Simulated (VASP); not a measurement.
A convergence study with VASP on MoTe₂ (space group no. 194 when undisturbed): a few settings are varied, all else stays as given below, so the limit is that of these other settings. One atom is moved off its site, so that forces are finite.

```
CELL_PARAMETERS angstrom
      1.76528    -3.05755     0.00000
      1.76528     3.05755     0.00000
      0.00000     0.00000    14.00188
ATOMIC_POSITIONS crystal
  Te 0.33333 0.66667 0.88257
  Te 0.66667 0.33333 0.37900
  Te 0.66667 0.33333 0.12100
  Te 0.33333 0.66667 0.62100
  Mo 0.33333 0.66667 0.25000
  Mo 0.66667 0.33333 0.75000
```

All values below come from LDA (Ceperley-Alder, Perdew-Zunger), VASP's LDA PAW potentials (set 64) (plane waves; VASP). The last row used: 300 eV cut-off, 8×8×2 Γ-centred mesh, Fermi-Dirac smearing of 0.010 eV, potentials Te Mo_sv.

```json
[
 {"setting": "NBANDS = 26", "pressure (GPa)": "-4.40", "irreducible k-points": "20"},
 {"setting": "NBANDS = 27", "pressure (GPa)": "-4.40", "irreducible k-points": "20"},
 {"setting": "NBANDS = 28", "pressure (GPa)": "-4.42", "irreducible k-points": "20"},
 {"setting": "NBANDS = 29", "pressure (GPa)": "-4.42", "irreducible k-points": "20"},
 {"setting": "NBANDS = 30", "pressure (GPa)": "-4.42", "irreducible k-points": "20"},
 {"setting": "NBANDS = 32", "pressure (GPa)": "-4.41", "irreducible k-points": "20"},
 {"setting": "NBANDS = 36", "pressure (GPa)": "-4.40", "irreducible k-points": "20"},
 {"setting": "NBANDS = 42", "pressure (GPa)": "-4.40", "irreducible k-points": "20"},
 {"setting": "NBANDS = 58", "pressure (GPa)": "-4.41", "irreducible k-points": "20"}
]
```

VASP warned of too few bands at NBANDS = 26. The pressure shows no trend with the number of bands: the differences in its last digit are scatter from the iterative solution. Its absolute value includes the Pulay stress of the fixed 300 eV cut-off, so it isn't a converged pressure of this cell.

Left out are rungs that failed or repeat a setting and relaxations that didn't move; long series are thinned to 24 rows.

The structure is a typed MoTe2 crystal (space group no. 194). The cell was not relaxed at this level, and one Te atom is displaced from its ideal site.
